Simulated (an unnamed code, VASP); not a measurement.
# Cross-check of CdSe between VASP and the unnamed code

Wanted: the spread between two codes on one cell, functional and k mesh. Of the first pair: The structure shown is the start of the unnamed-code relaxation below; VASP solves that cell, so the two are compared at the walk's first step.

Program: the unnamed code. Level of theory: plane waves, with VASP 6.6.1 beside it; r2SCAN. Results are calculated unless marked as measured.

## (1) The structure

It takes space group P6_3mc (No. 186, hexagonal). Conventional cell: a = 4.295 Å, b = 4.295 Å, c = 7.279 Å, α = 90.00°, β = 90.00°, γ = 120.00°. Nearest to Cd lie 4 Se at 2.64 to 2.74 Å. Nearest to Se lie 4 Cd at 2.64 to 2.74 Å. Farther neighbours and most contacts between anions are not listed.

## (2) the unnamed code: relaxation, r2SCAN

The unnamed code runs on its default PAW (the set named soft_2) files.

The two programs are compared at the cell with which this relaxation starts, whose forces are those of its first step.

input.yaml reads:

```yaml
crystal:
  lattice:
    - [4.295, 0.0, 0.0]
    - [-2.1475, 3.7195791093, 0.0]
    - [0.0, 0.0, 7.2786116173]
  atoms:
    - { symbol: Cd, position: [0.3333333333, 0.6666666667, 0.0] }
    - { symbol: Se, position: [0.3333333333, 0.6666666667, 0.377] }
    - { symbol: Cd, position: [0.6666666667, 0.3333333333, 0.5] }
    - { symbol: Se, position: [0.6666666667, 0.3333333333, 0.877] }
kpoints:
  mp_grid: { grid: [6, 6, 4] }
scf:
  occupations: { method: fixed }
  max_iter: 120
hamiltonian:
  xc: r2scan
output: {}
relax:
  f_tol: 0.01
  max_steps: 40
  cell: { fix: [a, b, angles] }
```

Run with:

```sh
$ dft run input.yaml --threads 8 --pin off --max-ram 16384MiB --backend cpu --events-out ev --progress --plain --runs-dir out
```

Numbers of over 12 decimals in the logs are rounded to 6 here.

Output:

```text
Engine: dft, aarch64-unknown-linux-gnu
Pseudopotentials: kind: paw
Pseudopotential: Cd, paw, valence charge 20, recommended cutoff 500 eV (meta_gga), Cd.paw
Pseudopotential: Se, paw, valence charge 16, recommended cutoff 500 eV (meta_gga), Se.paw
Functional definition: r2SCAN
  parameter k0 = 0.174
  parameter k1 = 0.065
  parameter a1 = 4.9479
  exchange = r2scan_x(k0 = k0, k1 = k1, a1 = a1)
  correlation = r2scan_c
Crystal: 4 atoms, lattice volume = 116.280 Å³
Basis set: ecut = 500 eV, 2961 PW (Γ), exchange–correlation on 128×128×216 points (64 copies of the dense FFT grid, shifted against one another)
Bands: 44, of which v1, the nominal top of the filled ones, is band 36 counted from 1 (35 counted from 0)
Symmetry: 12 space group operations
Space group: P63mc (ITA 186), of the structure as read, at distance tolerance 4.9e-5 Å
k-points: 21 of 144 (time reversal used)
Non-local potential: Cd, projectors of the file, l = 0: 3, l = 1: 2, l = 2: 2, l = 3: 1
Non-local potential: Se, projectors of the file, l = 0: 2, l = 1: 2, l = 2: 3, l = 3: 1
PAW form: soft (Blöchl's): semilocal exchange-correlation on the pseudo side does not see the compensation charge
PAW frozen core: Cd, regenerated for the run's functional (the file was generated under x = pbe(κ = 0.804, μ = 0.219515), c = pbe(β = 0.066725))
PAW frozen core: Se, regenerated for the run's functional (the file was generated under x = pbe(κ = 0.804, μ = 0.219515), c = pbe(β = 0.066725))
PAW one-centre angular grid: Cd, 590 points (default); XC on 160 Gauss nodes
PAW one-centre angular grid: Se, 590 points (default); XC on 160 Gauss nodes
Initial density: superposition of atomic densities (neutral atoms: chi_scale 0, normalization atom), corrected by the library's trained network
Initial wavefunctions: pseudopotential atomic-orbital guess
Functional: x = r2scan, c = r2scan; τ floored in thin density (d = 2e-4 eV/Å³)
SCF iter   1: F=—  HF=-27495.620257 eV  |F-HF|=—  |Δ(HF+E_count)|=         —  Δρ=5.21e-3  dr2=2.02e-2  dr2_τ=3.01e-2  ethr=1.77e-3  ⟨swp⟩=4.9  Hψ=2825  notcnv=0  defer=122
preconditioner: auto → Resta (q_TF=auto, 2.519 Å⁻¹)  ε∞=3.6  [insulator: Δε(μ)=1.052 eV  Ē_g=12.709 eV  n_scr=34 (ndim 8)  ℏωp=20.7 eV  f_vac=0.212  ε∞_Penn≈3.6]
SCF iter   2: F=—  HF=-27495.634524 eV  |F-HF|=—  |Δ(HF+E_count)|=   1.43e-2  Δρ=2.88e-3  dr2=5.21e-3  dr2_τ=9.83e-4  ethr=2.80e-5  ⟨swp⟩=2.5  Hψ=1738  notcnv=0  defer=125
SCF iter   3: F=—  HF=-27495.636528 eV  |F-HF|=—  |Δ(HF+E_count)|=   2.00e-3  Δρ=9.08e-4  dr2=7.93e-4  dr2_τ=6.02e-5  ethr=7.24e-6  ⟨swp⟩=2.5  Hψ=1284  notcnv=0  defer=104
automatic band count: iteration 3 solves 43 bands in place of 44: the levels show a gap, and the empty bands left out lie too high to hold charge; the band table lists the bands solved (type scf.n_extra_bands for more)
SCF iter   4: F=—  HF=-27495.636829 eV  |F-HF|=—  |Δ(HF+E_count)|=   3.01e-4  Δρ=1.89e-4  dr2=4.27e-5  dr2_τ=2.57e-6  ethr=1.10e-6  ⟨swp⟩=2.5  Hψ=1464  notcnv=0  defer=104
SCF iter   5: F=—  HF=-27495.636902 eV  |F-HF|=—  |Δ(HF+E_count)|=   7.32e-5  Δρ=6.63e-5  dr2=7.11e-6  dr2_τ=1.59e-7  ethr=5.93e-8  ⟨swp⟩=2.4  Hψ=1395  notcnv=0  defer=45
SCF iter   6: F=—  HF=-27495.636905 eV  |F-HF|=—  |Δ(HF+E_count)|=   2.95e-6  Δρ=1.80e-5  dr2=3.35e-7  dr2_τ=1.08e-8  ethr=9.87e-9  ⟨swp⟩=2.0  Hψ=1236  notcnv=0  defer=57
SCF iter   7: F=-27495.636905 eV  HF=-27495.636905 eV  |F-HF|=1.30e-8  |Δ(HF+E_count)|=   2.15e-7  Δρ=4.32e-6  dr2=2.00e-8  dr2_τ=9.86e-10  ethr=1.39e-10  ⟨swp⟩=4.0  Hψ=3070  notcnv=0
SCF 1 converged in 7 iterations: F = -27495.636905 eV  dr2 = 2.00e-8
  greatest PAW one-centre occupation: 1.001 electrons in one spin orbital (limit 2), on the Cd atom at site 0 (counted from 0), in its partial waves of l = 1
relax step   1: F+E_penalty+E_count = -27495.63690498 eV  Δ(F+E_penalty+E_count) = +0.000e0 eV  max|allowed force component| = 2.422e-1 eV/Å  Δτ_max = 0.0000 Å  P = -0.198 GPa  Ω = 116.280 Å³  fix = [a, b, alpha, beta, gamma]  reactions: a +0.881, b +0.881 GPa  (7 SCF iters, dr2 threshold 1.00e-7 eV, accepted)
[...]
relax step   2: F+E_penalty+E_count = -27495.66086607 eV  Δ(F+E_penalty+E_count) = -2.396e-2 eV  max|allowed force component| = 8.348e-2 eV/Å  Δτ_max = 0.0218 Å  P = +1.102 GPa  Ω = 113.107 Å³  energy of the carried Pulay correction = +7.556e-4 eV  fix = [a, b, alpha, beta, gamma]  reactions: a +1.068, b +1.068 GPa  (7 SCF iters, dr2 threshold 4.00e-7 eV, accepted)
[...]
relax step   3: F+E_penalty+E_count = -27495.66443443 eV  Δ(F+E_penalty+E_count) = -3.568e-3 eV  max|allowed force component| = 2.033e-2 eV/Å  Δτ_max = 0.0030 Å  P = +0.519 GPa  Ω = 114.303 Å³  energy of the carried Pulay correction = +4.683e-4 eV  fix = [a, b, alpha, beta, gamma]  reactions: a +0.878, b +0.878 GPa  (6 SCF iters, dr2 threshold 4.00e-7 eV, accepted)
[...]
relax step   4: F+E_penalty+E_count = -27495.66461902 eV  Δ(F+E_penalty+E_count) = -1.846e-4 eV  max|allowed force component| = 3.378e-4 eV/Å  Δτ_max = 0.0014 Å  P = +0.585 GPa  Ω = 114.155 Å³  energy of the carried Pulay correction = +5.037e-4 eV  fix = [a, b, alpha, beta, gamma]  reactions: a +0.879, b +0.879 GPa  (5 SCF iters, dr2 threshold 9.95e-8 eV, accepted)
[...]
relax step   5: F+E_penalty+E_count = -27495.66417910 eV  Δ(F+E_penalty+E_count) = +4.399e-4 eV  max|allowed force component| = 3.056e-4 eV/Å  Δτ_max = 0.0000 Å  P = +0.581 GPa  Ω = 114.155 Å³  fix = [a, b, alpha, beta, gamma]  reactions: a +0.877, b +0.877 GPa  stress off target by 1.18e-2 GPa on what of the cell is left free  SCF on the basis re-selected at this cell (its energy is not comparable with the rows above)  (5 SCF iters)
basis re-selected at this cell: Δ(F+E_penalty+E_count) = +4.399e-4 eV, ΔP = -0.004 GPa vs the last step (what re-selecting the basis moved, of the pressure what is left beyond the Pulay correction that the steps carried, after the strain that the cell walked since its last selection, with what the two solves' SCF thresholds leave and, on support functions, any second-order correction that the steps lacked; it is no m [...]
SCF converged after 5 iterations
Free energy (F): -27495.664179 eV
Harris-Foulkes:  -27495.664179 eV  (|F-HF|=0.00e0)
Internal energy: -27495.664179 eV  (E = F + TS)
E sigma→0 (E₀):  -27495.664179 eV
Fermi energy:    7.004374 eV
--- Per-component energies (eV) ---
  E_band       = -1868.064153
  E_kinetic    = 1248.818139
  E_local      = -12845.370635  (includes V_loc(G=0)·N_el)
  E_nonlocal   = -1121.411971
  E_hartree    = 6108.777478
  E_xc         = -533.393625
  E_vxc        = -703.466393  (∫ρ·V_xc dr)
  E_paw        = -12062.718247  (= ΣΔE_a)
  E_vpaw       = -709.229095  (= ΣTr[D̂ρ^β])
  E_aug_tail   = -0.000413  (compensation charges beyond the density's cutoff)
  E_vtau       = 45.041054  (kinetic-family band-sum trace: ∫τ·v_τ [+ j·A + Jᵃ·Aᵃ] dr)
  E_ewald      = -8285.705822
  E_core_change = -4.659082  (= ΣΔE_core)
  E_smearing   = -0.000000  (= −TS)
  E_closure    = -0.000000  (closes the sum)
  Σ components = -27495.664179   (vs F -27495.664179, Δ=0.00e0)
--- Forces (eV/Å), atoms counted from 1 ---
  atom   1  Cd     0.00000000    -0.00000000    -0.00030747
  atom   2  Se    -0.00000000    -0.00000000     0.00030379
  atom   3  Cd     0.00000000     0.00000000    -0.00030747
  atom   4  Se     0.00000000     0.00000000     0.00030379
  max |Σ_I F_I| component: 7.37e-6 eV/Å
--- Stress (GPa, compression-positive) ---
        0.877187       0.000000       0.000000
        0.000000       0.877187       0.000000
        0.000000       0.000000      -0.011846
  P = ⅓ Tr σ = 0.5808 GPa (5.808 kbar)
--- Relaxed structure (4 steps of the walk, 4 accepted, 1 SCFs on fresh bases) ---
  F+E_penalty+E_count = -27495.66417910 eV   max|allowed force component| = 3.056e-4 eV/Å   (the final SCF, on the basis selected at the relaxed cell)
  cell:  # Å, volume = 114.1552 Å³
    - [4.295000, 0, 0.0]
    - [-2.147500, 3.719579, 0.0]
    - [0.0, 0.0, 7.145598]
  atoms:
    - { symbol: Cd, position: [0.333333, 0.666667, 0.00276623] }
    - { symbol: Se, position: [0.333333, 0.666667, 0.374234] }
    - { symbol: Cd, position: [0.666667, 0.333333, 0.502766] }
    - { symbol: Se, position: [0.666667, 0.333333, 0.874234] }
```

Run time: 11 s. Hardware: 8 threads of Arm Neoverse V2, shared host; peak memory 0.74 GiB.

## (3) VASP: single point, r2SCAN, start cell, pair 1

The same cell, functional and mesh now go to VASP, with its own data sets.

Lines of VASP's logs that name or quote its potential files are left out.

INCAR reads:

```
PREC = Accurate ; ENCUT = 520
EDIFF = 1E-7 ; ISMEAR = 0
SIGMA = 0.01 ; LREAL = F
LASPH = T ; NELM = 100
ALGO = Normal ; ISIF = 2
LWAVE = F ; LCHARG = F
METAGGA = R2SCAN ; LMIXTAU = T
NBANDS = 26
```

POSCAR reads:

```
CdSe
1.0
    4.2950000000      0.0000000000      0.0000000000
   -2.1475000000      3.7195791093      0.0000000000
    0.0000000000      0.0000000000      7.2786116173
Cd Se
2 2
Direct
    0.3333333333      0.6666666667      0.0000000000
    0.6666666667      0.3333333333      0.5000000000
    0.3333333333      0.6666666667      0.3770000000
    0.6666666667      0.3333333333      0.8770000000
```

KPOINTS reads:

```
regular mesh
0
Gamma
  6 6 4
```

The projector-augmented-wave data sets are Cd and Se (PBE family, release 64).

Run with:

```sh
$ mpirun -np 1 vasp_std > vasp.out
```

Output:

```text
[banner, memory and clock lines left out]
POSCAR found type information on POSCAR CdSe
 POSCAR found :  2 types and       4 ions
|                                                                             |
|                                                                             |
|     You enforced a specific xc type in the INCAR file but a different       |
|     [... a line on the potential file left out ...]
|     I HOPE YOU KNOW WHAT YOU ARE DOING!                                     |
|                                                                             |

 LDA part: xc-table for (None), standard interpolation
 POSCAR, INCAR and KPOINTS ok, starting setup
 FFT: planning ... GRIDC
 FFT: planning ... GRID_SOFT
 FFT: planning ... GRID
 WAVECAR not read
 entering main loop
N       E                     dE             d eps       ncg     rms          rms(c)
DAV:   1     0.172579379246E+03    0.17258E+03   -0.17084E+04  1092   0.126E+03
DAV:   2    -0.684829050411E+02   -0.24106E+03   -0.23321E+03  1190   0.309E+02
DAV:   3    -0.814660505214E+02   -0.12983E+02   -0.12909E+02  1298   0.721E+01
DAV:   4    -0.815708145789E+02   -0.10476E+00   -0.10469E+00  1200   0.623E+00
DAV:   5    -0.815714126952E+02   -0.59812E-03   -0.59810E-03  1292   0.459E-01    0.787E+00
DAV:   6    -0.753727067387E+02    0.61987E+01   -0.60669E+00  1250   0.289E+01    0.955E+00
DAV:   7    -0.735864119025E+02    0.17863E+01   -0.53885E-01  1110   0.666E+00    0.714E+00
DAV:   8    -0.735417253330E+02    0.44687E-01   -0.49046E-01  1098   0.612E+00    0.606E-01
DAV:   9    -0.711205382598E+02    0.24212E+01   -0.98040E-01  1102   0.643E+00    0.815E-01
DAV:  10    -0.712007867363E+02   -0.80248E-01   -0.41629E-02  1110   0.150E+00    0.855E-01
DAV:  11    -0.711168141119E+02    0.83973E-01   -0.86085E-03  1156   0.641E-01    0.116E+00
DAV:  12    -0.713330034914E+02   -0.21619E+00   -0.10037E-01  1098   0.162E+00    0.283E-01
DAV:  13    -0.717666791383E+02   -0.43368E+00   -0.21427E-01  1094   0.294E+00    0.337E-01
DAV:  14    -0.717864168608E+02   -0.19738E-01   -0.65934E-03  1284   0.490E-01    0.407E-01
[...]
DAV:  25    -0.717965259843E+02   -0.75414E-06   -0.12638E-06  1204   0.731E-03    0.762E-03
DAV:  26    -0.717965244490E+02    0.15353E-05   -0.26445E-06  1106   0.121E-02    0.995E-03
DAV:  27    -0.717965256565E+02   -0.12075E-05   -0.27454E-06  1108   0.906E-03    0.223E-03
DAV:  28    -0.717965260772E+02   -0.42076E-06   -0.70289E-07  1122   0.466E-03    0.113E-03
DAV:  29    -0.717965257124E+02    0.36483E-06   -0.12629E-07   784   0.239E-03    0.152E-03
DAV:  30    -0.717965259942E+02   -0.28182E-06   -0.45273E-08   622   0.170E-03    0.327E-04
DAV:  31    -0.717965257633E+02    0.23086E-06   -0.23842E-08   552   0.109E-03    0.278E-04
DAV:  32    -0.717965258525E+02   -0.89160E-07   -0.44704E-09   552   0.523E-04
   1 F= -.71796526E+02 E0= -.71796526E+02  d E =-.129258E-49
```

[end of part 1 of 2]

[Lines on the potential files, build, host, timing and source positions are cut from VASP's logs without a mark.]

[Logs are printed without paths, hosts, clocks, repeated set-up lines and the standing remarks that a program may print on its own settings, such as how far it seeks lower states.]

[Hosts, paths, dates, database ids (printed as entryN), source tags and the programs' standing remarks are cut or masked in the printed files.]

[VASP runs that did not converge can be left out without a line of their own.]
